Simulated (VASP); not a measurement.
Method: r2SCAN meta-GGA, VASP's PBE PAW potentials (set 64) (plane waves; VASP).

VASP input:

### INCAR
```
ENCUT=480   # plane-wave cut-off (eV)
ISIF=2
EDIFFG=-0.01   # ionic stop
LMIXTAU=T
PREC=Accurate
EDIFF=1E-7   # SCF stop (eV)
LASPH=T   # aspherical one-centre terms
LWAVE=F
ALGO=Normal
LCHARG=F
NSW=30
METAGGA=R2SCAN
ISMEAR=1   # Methfessel-Paxton
LREAL=F
SYSTEM=Sn
LMAXMIX=4   # l cut-off of mixed one-centre charges
IBRION=2
SIGMA=0.1   # width (eV)
NELM=100
```

### KPOINTS
```
Automatic mesh
0
Gamma
10 10 10
0 0 0
```

POSCAR:
```
Sn
1
    0.0000000000     3.2823281959     3.2823281959
    3.2166816320     0.0000000000     3.2823281959
    3.2166816320     3.2823281959     0.0000000000
Sn
2
Direct
  0.0000000000   0.0000000000   0.0000000000
  0.2500000000   0.2500000000   0.2500000000
```

POTCAR, in this order: Sn_d (PBE.64 set). Program: vasp_std.

What VASP printed:

### OSZICAR
```
       N       E                     dE             d eps       ncg     rms          rms(c)
DAV:   1     0.161700380385E+03    0.16170E+03   -0.14823E+04  3690   0.217E+03
DAV:   2    -0.339553051556E+02   -0.19566E+03   -0.19354E+03  3678   0.437E+02
DAV:   3    -0.530605917591E+02   -0.19105E+02   -0.19003E+02  4118   0.147E+02
DAV:   4    -0.536785937907E+02   -0.61800E+00   -0.61726E+00  4100   0.291E+01
DAV:   5    -0.537052948515E+02   -0.26701E-01   -0.26700E-01  4972   0.554E+00    0.487E+00
DAV:   6    -0.495865068673E+02    0.41188E+01   -0.14001E+00  4056   0.218E+01    0.233E+00
DAV:   7    -0.490509942758E+02    0.53551E+00   -0.51668E-01  3824   0.902E+00    0.922E-01
DAV:   8    -0.495339294403E+02   -0.48294E+00   -0.37123E-01  3682   0.599E+00    0.373E-01
DAV:   9    -0.494744390683E+02    0.59490E-01   -0.20328E-02  3780   0.130E+00    0.257E-01
DAV:  10    -0.494720475034E+02    0.23916E-02   -0.26080E-03  3818   0.546E-01    0.228E-01
DAV:  11    -0.494789122449E+02   -0.68647E-02   -0.59692E-03  3700   0.858E-01    0.484E-02
DAV:  12    -0.494853298853E+02   -0.64176E-02   -0.19893E-03  3698   0.523E-01    0.320E-02
DAV:  13    -0.494858530117E+02   -0.52313E-03   -0.13294E-04  4048   0.106E-01    0.268E-02
DAV:  14    -0.494864047542E+02   -0.55174E-03   -0.39948E-04  3676   0.228E-01    0.674E-03
DAV:  15    -0.494864108197E+02   -0.60656E-05   -0.33846E-05  3758   0.689E-02    0.196E-03
DAV:  16    -0.494864569173E+02   -0.46098E-04   -0.17152E-05  3674   0.352E-02    0.165E-03
DAV:  17    -0.494864589265E+02   -0.20093E-05   -0.84429E-07  3042   0.104E-02    0.186E-03
DAV:  18    -0.494864588707E+02    0.55869E-07   -0.31225E-08  2168   0.239E-03
   1 F= -.49486459E+02 E0= -.49486513E+02  d E =-.494865E+02
```

File OUTCAR:
```
------------------------ aborting loop because EDIFF is reached ----------------------------------------
  FORCE on cell =-STRESS in cart. coord.  units (eV):
  Direction    XX          YY          ZZ          XY          YZ          ZX
  --------------------------------------------------------------------------------------
  Total        0.5987645      0.2980742      0.2980742      0.0000000      0.0000000      0.0000000
  in kB       13.8409068      6.8902164      6.8902164      0.0000000      0.0000000      0.0000000
  external PRESSURE =       9.2071132 kB  Pullay stress =       0.0000000 kB
  volume of cell :       69.31
      direct lattice vectors                 reciprocal lattice vectors
     0.000000000  3.282328196  3.282328196    -0.155439691  0.152330898  0.152330898
     3.216681632  0.000000000  3.282328196     0.155439691 -0.152330898  0.152330898
     3.216681632  3.282328196  0.000000000     0.155439691  0.152330898 -0.152330898
 POSITION                                       TOTAL-FORCE (eV/Angst)
 -----------------------------------------------------------------------------------
      0.00000      0.00000      0.00000         0.000000      0.000000      0.000000
      1.60834      1.64116      1.64116        -0.000000     -0.000000     -0.000000
 -----------------------------------------------------------------------------------
    total drift:                                0.000000      0.000000      0.000000
  FREE ENERGIE OF THE ION-ELECTRON SYSTEM (eV)
  ---------------------------------------------------
  free  energy   TOTEN  =       -49.4864588707 eV

  energy  without entropy=      -49.4866227221  energy(sigma->0) =      -49.48651349

 reached required accuracy - stopping structural energy minimisation
```
(Selected blocks of OUTCAR.)

The compound is Sn in the diamond structure, grey tin, stable below 13 °C. This cell was strained or had an atom moved on purpose.
